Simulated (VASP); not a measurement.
Calculation: PBE GGA, VASP's PBE PAW potentials (set 64) (plane waves; VASP).

VASP ran on this input.

**POSCAR**
```
FeGa35N36
1
    4.8683178927    -8.4321738171     0.0000000000
    4.8683178927     8.4321738171     0.0000000000
    0.0000000000     0.0000000000    10.5562839806
Ga N Fe
35 36 1
Direct
  0.2222220000   0.1111110000   0.2500000000
  0.1111110000   0.2222220000   0.0000000000
  0.2222220000   0.1111110000   0.7500000000
  0.1075820000   0.2211740000   0.4992540000
  0.2161800000   0.4414330000   0.2457970000
  0.1111110000   0.5555560000   0.0000000000
  0.2260990000   0.4435850000   0.7485860000
  0.1102450000   0.5540330000   0.5045960000
  0.2222220000   0.7777780000   0.2500000000
  0.1111110000   0.8888890000   0.0000000000
  0.2222220000   0.7777780000   0.7500000000
  0.1111110000   0.8888890000   0.5000000000
  0.5555560000   0.1111110000   0.2500000000
  0.4444440000   0.2222220000   0.0000000000
  0.5555560000   0.1111110000   0.7500000000
  0.4461440000   0.2185300000   0.4976840000
  0.5575120000   0.4476160000   0.2539430000
  0.4444440000   0.5555560000   0.0000000000
  0.5498240000   0.4400290000   0.7534860000
  0.5602940000   0.7819460000   0.2489580000
  0.4444440000   0.8888890000   0.0000000000
  0.5493940000   0.7740510000   0.7528080000
  0.4446970000   0.8860930000   0.4977150000
  0.8888890000   0.1111110000   0.2500000000
  0.7777780000   0.2222220000   0.0000000000
  0.8888890000   0.1111110000   0.7500000000
  0.7777780000   0.2222220000   0.5000000000
  0.8888890000   0.4444440000   0.2500000000
  0.7777780000   0.5555560000   0.0000000000
  0.8888890000   0.4444440000   0.7500000000
  0.7758290000   0.5530480000   0.4974090000
  0.8888890000   0.7777780000   0.2500000000
  0.7777780000   0.8888890000   0.0000000000
  0.8888890000   0.7777780000   0.7500000000
  0.7772860000   0.8904000000   0.5000870000
  0.2222220000   0.1111110000   0.4385000000
  0.1111110000   0.2222220000   0.1885000000
  0.2222220000   0.1111110000   0.9385000000
  0.1111110000   0.2222220000   0.6885000000
  0.2230530000   0.4445900000   0.4340300000
  0.1111110000   0.5555560000   0.1885000000
  0.2222220000   0.4444440000   0.9385000000
  0.1111110000   0.5555560000   0.6885000000
  0.2222220000   0.7777780000   0.4385000000
  0.1111110000   0.8888890000   0.1885000000
  0.2222220000   0.7777780000   0.9385000000
  0.1111110000   0.8888890000   0.6885000000
  0.5555560000   0.1111110000   0.4385000000
  0.4444440000   0.2222220000   0.1885000000
  0.5555560000   0.1111110000   0.9385000000
  0.4444440000   0.2222220000   0.6885000000
  0.5519610000   0.4441200000   0.4357410000
  0.4444440000   0.5555560000   0.1885000000
  0.5555560000   0.4444440000   0.9385000000
  0.4470490000   0.5578830000   0.6904340000
  0.5553230000   0.7724720000   0.4391340000
  0.4444440000   0.8888890000   0.1885000000
  0.5555560000   0.7777780000   0.9385000000
  0.4444440000   0.8888890000   0.6885000000
  0.8888890000   0.1111110000   0.4385000000
  0.7777780000   0.2222220000   0.1885000000
  0.8888890000   0.1111110000   0.9385000000
  0.7777780000   0.2222220000   0.6885000000
  0.8888890000   0.4444440000   0.4385000000
  0.7777780000   0.5555560000   0.1885000000
  0.8888890000   0.4444440000   0.9385000000
  0.7777780000   0.5555560000   0.6885000000
  0.8888890000   0.7777780000   0.4385000000
  0.7777780000   0.8888890000   0.1885000000
  0.8888890000   0.7777780000   0.9385000000
  0.7777780000   0.8888890000   0.6885000000
  0.4397140000   0.5552520000   0.4992920000
```

### INCAR
```
! general
SYSTEM  = FeGa35N36
PREC    = Normal
ENCUT   = 400   ! plane-wave cut-off (eV)
LREAL   = Auto
LASPH   = .True.   ! aspherical one-centre terms
ISYM    = 0
NELECT  = 294.0

! electronic loop
EDIFF   = 1E-5   ! SCF stop (eV)
NELM    = 100
NELMIN  = 4
ALGO    = Fast   ! Davidson, then RMM-DIIS
LMAXMIX = 4   ! l cut-off of mixed one-centre charges

! smearing
ISMEAR  = 0   ! Gaussian
SIGMA   = 0.05   ! width (eV)

! functional
GGA     = PE   ! PBE

! spin
ISPIN   = 2   ! spin-polarised
MAGMOM  = 71*0.0 3.0

! ions
IBRION  = 2   ! conjugate gradients
NSW     = 60
ISIF    = 2   ! forces and stress, cell fixed
EDIFFG  = -0.03   ! ionic stop

! output
LWAVE   = .True.
LCHARG  = .False.
LORBIT  = 10
```

**KPOINTS**
```
Automatic
0
gamma
1 1 1
```

POTCAR, in this order: Ga N Fe (PBE.64 set). Program: vasp_gam.

At this cut-off the stress carries a Pulay error, which pulls relaxed volumes low. The cell is charged, with a uniform compensating background. The supercell is sampled at Γ alone, which is coarse: total energies, pressure and levels can be off, energies of defects by several tenths of an eV. Only the Fe atom was given a starting moment, and other spin states were not tried in this run.

**Question.** What does the run give for the energy per atom (σ→0), cell moment?

**Answer.** 
```json
{
  "energy per atom (σ→0)": "-6.006 eV/atom",
  "cell_moment": "5.47 μB"
}
```

**OSZICAR**
```
...
  13 F= -.43242984E+03 E0= -.43241608E+03  d E =-.600647E-03  mag=     5.4673
       N       E                     dE             d eps       ncg     rms          rms(c)
DAV:   1    -0.432429880665E+03   -0.46200E-04   -0.13304E-01   764   0.917E-01    0.110E-01
RMM:   2    -0.432430253105E+03   -0.37244E-03   -0.22870E-03   773   0.122E-01    0.293E-01
RMM:   3    -0.432430240711E+03    0.12393E-04   -0.59792E-04   861   0.707E-02    0.241E-01
RMM:   4    -0.432430196534E+03    0.44177E-04   -0.13283E-04   698   0.340E-02    0.767E-02
RMM:   5    -0.432430192935E+03    0.35996E-05   -0.38079E-05   520   0.148E-02
  14 F= -.43243019E+03 E0= -.43241656E+03  d E =-.356308E-03  mag=     5.4682
```

The cell is a supercell with a defect, built from GaN (wurtzite): Fe_Ga, charge -1. The moment of 5.47 μB is not that of a clean spin state: the smearing fills close levels of both spins in part. High-spin Fe²⁺ (d⁶), the state expected if the added electron sat on the iron, would give 4 μB, so this run does not describe that state.
